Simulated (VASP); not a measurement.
Calculation: vdW-DF-cx, VASP's PBE PAW potentials (set 64) (plane waves; VASP).

Input for VASP

INCAR:
```
LUSE_VDW = .TRUE.
NSW = 60
LREAL = .FALSE.   # projection in real space or not
LASPH = .TRUE.
ENCUT = 520   # plane-wave cut-off (eV)
AGGAC = 0.0
IBRION = 2   # conjugate gradients
LWAVE = .FALSE.
EDIFF = 1E-6   # SCF stop (eV)
NELM = 100   # most electronic steps
EDIFFG = -0.01   # ionic stop
SYSTEM = K
ALGO = Normal   # blocked Davidson
GGA = CX
LCHARG = .FALSE.
PREC = Accurate
ISMEAR = 1   # Methfessel-Paxton
ISIF = 3   # ions, shape and volume
SIGMA = 0.1
```

POSCAR:
```
K
1.0
 -2.6400000000   2.6400000000   2.6400000000
  2.6400000000  -2.6400000000   2.6400000000
  2.6400000000   2.6400000000  -2.6400000000
K
1
Cart
  0.0000000000   0.0000000000   0.0000000000
```

**KPOINTS**
```
Automatic mesh
0
Gamma
9 9 9
0 0 0
```

POTCAR, in this order: K_sv (PBE.64 set). Program: vasp_std.

**Question.** Predict the energy per atom (σ→0), band gap (on the k-mesh).

**Answer.** 
```json
{
  "energy per atom (σ→0)": "1.193 eV/atom",
  "band gap (on the k-mesh)": "none (metal, semimetal or under 0.01 eV)"
}
```

OSZICAR:
```
...
DAV:   5     0.119914208574E+01   -0.11807E-03   -0.11807E-03   912   0.196E-01    0.210E+00
DAV:   6     0.119645199739E+01   -0.26901E-02   -0.29606E-03   896   0.370E-01    0.129E+00
DAV:   7     0.119300774105E+01   -0.34443E-02   -0.79285E-03   696   0.607E-01    0.627E-02
DAV:   8     0.119268125680E+01   -0.32648E-03   -0.32526E-04   904   0.197E-01    0.270E-02
DAV:   9     0.119255401810E+01   -0.12724E-03   -0.20817E-04   672   0.100E-01    0.121E-02
DAV:  10     0.119255266700E+01   -0.13511E-05   -0.13832E-05  1032   0.304E-02    0.247E-03
DAV:  11     0.119255255727E+01   -0.10973E-06   -0.22390E-07   616   0.390E-03
   1 F= 0.11925526E+01 E0= 0.11926684E+01  d E =0.119255E+01
```

The compound is K in the bcc structure. The relaxation of the cell stopped at its first step, since the starting cell already met the stopping criterion. The energy is counted from the potential's PBE reference atom, so its positive sign doesn't mean that the crystal is unbound.
